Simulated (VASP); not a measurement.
Level of theory: PBEsol GGA, VASP's PBE PAW potentials (set 64) (plane waves; VASP).

VASP input:

### POSCAR
```
BaTiO3
3.9683730
  1.0000000142   0.0000000000   0.0000000000
  0.0000000000   1.0000700267   0.0000000000
  0.0000000000   0.0000000000   1.0241892864
Ba Ti O
1 1 3
Cart
  0.0000000000   0.0000000000   0.0052793028
  0.5000000071   0.5000350133   0.5346154848
  0.5000000071   0.5000350133   0.9984831695
  0.0000000000   0.5000350133   0.4985117734
  0.5000000071   0.0000000000   0.4993880380
```

File KPOINTS_OPT:
```
k-points along high-symmetry lines
15
Line-mode
Reciprocal
  0.000000   0.000000   0.000000 ! GAMMA
  0.500000   0.500000   0.000000 ! S

  0.000000   0.000000   0.000000 ! GAMMA
  0.000000   0.000000   0.500000 ! Z

  0.000000   0.000000   0.000000 ! GAMMA
  0.500000   0.000000   0.000000 ! X

  0.000000   0.000000   0.000000 ! GAMMA
  0.000000   0.500000   0.000000 ! Y

  0.000000   0.000000   0.000000 ! GAMMA
  0.500000   0.000000   0.500000 ! U

  0.000000   0.000000   0.000000 ! GAMMA
  0.000000   0.500000   0.500000 ! T

  0.500000   0.500000   0.000000 ! S
  0.500000   0.500000   0.500000 ! R

  0.000000   0.000000   0.500000 ! Z
  0.500000   0.500000   0.500000 ! R
```

**KPOINTS**
```
kpoints
0
gamma
  6 6 6
```

### INCAR
```
# general
SYSTEM =BaTiO3
PREC   =Accurate
ENCUT  =520
LREAL  =.FALSE.
LASPH  =.TRUE.

# electronic loop
EDIFF  =1E-6
NELM   =100
ALGO   =Normal
LMAXMIX=4

# smearing
ISMEAR =0
SIGMA  =0.05

# functional
GGA    =PS

# ions
ISIF   =2

# output
LWAVE  =.TRUE.
LCHARG =.FALSE.
LORBIT =11
```

POTCAR, in this order: Ba_sv Ti_sv O (PBE.64 set). Program: vasp_std.

What VASP printed:

File OUTCAR:
```
 ion  position               nearest neighbor table
   1  0.000  0.000  0.005-   4 2.79   4 2.79   5 2.79   5 2.79   3 2.81   3 2.81   3 2.81   3 2.81
                             5 2.89   5 2.89   4 2.89   4 2.89   2 3.43   2 3.43   2 3.43   2 3.43
   2  0.500  0.500  0.522-   3 1.84   5 1.99   5 1.99   4 1.99   4 1.99   3 2.22   1 3.43   1 3.43
                             1 3.43   1 3.43   1 3.51   1 3.51   1 3.51   1 3.51
   3  0.500  0.500  0.975-   2 1.84   2 2.22   1 2.81   1 2.81   1 2.81   1 2.81
   4  0.000  0.500  0.487-   2 1.99   2 1.99   1 2.79   1 2.79   1 2.89   1 2.89
   5  0.500  0.000  0.488-   2 1.99   2 1.99   1 2.79   1 2.79   1 2.89   1 2.89
  LATTYP: Found a simple orthorhombic cell.
 ALAT       =     3.9683730565
 B/A-ratio  =     1.0000700124
 C/A-ratio  =     1.0241892718
 Subroutine PRICEL returns:
 Original cell was already a primitive cell.
 Subroutine GETGRP returns: Found  4 space group operations
The static configuration has the point symmetry C_2v.
The dynamic configuration has the point symmetry C_2v.
 Subroutine INISYM returns: Found  4 space group operations
 Subroutine IBZKPT returns following result:
 Found     64 irreducible k-points:

 Following reciprocal coordinates:
            Coordinates               Weight
  0.000000  0.000000  0.000000      1.000000
  0.166667  0.000000  0.000000      2.000000
...
```

OSZICAR:
```
       N       E                     dE             d eps       ncg     rms          rms(c)
DAV:   1     0.456670017455E+03    0.45667E+03   -0.21419E+04  3072   0.181E+03
DAV:   2    -0.393466988828E+01   -0.46060E+03   -0.45164E+03  3824   0.493E+02
DAV:   3    -0.498940826859E+02   -0.45959E+02   -0.44362E+02  4432   0.147E+02
DAV:   4    -0.520060504254E+02   -0.21120E+01   -0.21109E+01  4456   0.287E+01
DAV:   5    -0.520700645256E+02   -0.64014E-01   -0.64011E-01  4248   0.377E+00    0.239E+01
DAV:   6    -0.421814005482E+02    0.98887E+01   -0.69055E+01  4880   0.774E+01    0.103E+01
DAV:   7    -0.421586921754E+02    0.22708E-01   -0.11164E+01  3936   0.246E+01    0.687E+00
DAV:   8    -0.420067912061E+02    0.15190E+00   -0.13626E+00  4152   0.117E+01    0.235E+00
DAV:   9    -0.420112128714E+02   -0.44217E-02   -0.20270E-01  3800   0.337E+00    0.100E+00
DAV:  10    -0.420054366596E+02    0.57762E-02   -0.85673E-02  4240   0.248E+00    0.570E-01
DAV:  11    -0.420021969079E+02    0.32398E-02   -0.30598E-02  4528   0.129E+00    0.152E-01
DAV:  12    -0.420018582116E+02    0.33870E-03   -0.23150E-03  3736   0.455E-01    0.370E-02
DAV:  13    -0.420019516930E+02   -0.93481E-04   -0.10926E-03  4256   0.296E-01    0.831E-02
DAV:  14    -0.420018489417E+02    0.10275E-03   -0.47117E-04  4200   0.173E-01    0.998E-03
DAV:  15    -0.420018493039E+02   -0.36213E-06   -0.18623E-05  3776   0.288E-02    0.384E-03
DAV:  16    -0.420018499126E+02   -0.60872E-06   -0.29417E-06  2976   0.165E-02
   1 F= -.42001850E+02 E0= -.42001850E+02  d E =-.519780E-13
       N       E                     dE             ncg
       N       E                     dE             ncg
```

OUTCAR:
```
------------------------ aborting loop because EDIFF is reached ----------------------------------------
  FORCE on cell =-STRESS in cart. coord.  units (eV):
  Direction    XX          YY          ZZ          XY          YZ          ZX
  --------------------------------------------------------------------------------------
  Total       -0.0027036      0.0073968      0.0611882      0.0000000      0.0000000      0.0000000
  in kB       -0.0676724      0.1851423      1.5315463      0.0000000      0.0000000      0.0000000
  external PRESSURE =       0.5496721 kB  Pullay stress =       0.0000000 kB
  volume of cell :       64.01
      direct lattice vectors                 reciprocal lattice vectors
     3.968373056  0.000000000  0.000000000     0.251992438  0.000000000  0.000000000
     0.000000000  3.968650892  0.000000000     0.000000000  0.251974796  0.000000000
     0.000000000  0.000000000  4.064365111     0.000000000  0.000000000  0.246040888
 POSITION                                       TOTAL-FORCE (eV/Angst)
 -----------------------------------------------------------------------------------
      0.00000      0.00000      0.02095         0.000000      0.000000      0.006689
      1.98419      1.98433      2.12155         0.000000      0.000000     -0.009675
      1.98419      1.98433      3.96235         0.000000      0.000000      0.001655
      0.00000      1.98433      1.97828         0.000000      0.000000      0.009082
      1.98419      0.00000      1.98176         0.000000      0.000000     -0.007751
 -----------------------------------------------------------------------------------
    total drift:                                0.000000      0.000000     -0.000668
  FREE ENERGIE OF THE ION-ELECTRON SYSTEM (eV)
  ---------------------------------------------------
  free  energy   TOTEN  =       -42.0018499126 eV

  energy  without entropy=      -42.0018499126  energy(sigma->0) =      -42.00184991

 total charge

# of ion       s       p       d       tot
------------------------------------------
    1        2.003   5.634   0.339   7.976
    2        2.223   6.283   1.772  10.278
    3        1.564   3.450   0.000   5.013
    4        1.559   3.452   0.000   5.011
    5        1.559   3.452   0.000   5.011
--------------------------------------------------
tot          8.907  22.271   2.111  33.290
```
(Selected blocks of OUTCAR.)

The compound is BaTiO3 in a perovskite structure close to the tetragonal one. The cell run here is very slightly orthorhombic (Pmm2), so its symmetry is lower than that of the true tetragonal phase (P4mm). It is a bulk cell without surfaces or vacuum that stands for a film held at an in-plane strain of +0 % and +0 %.
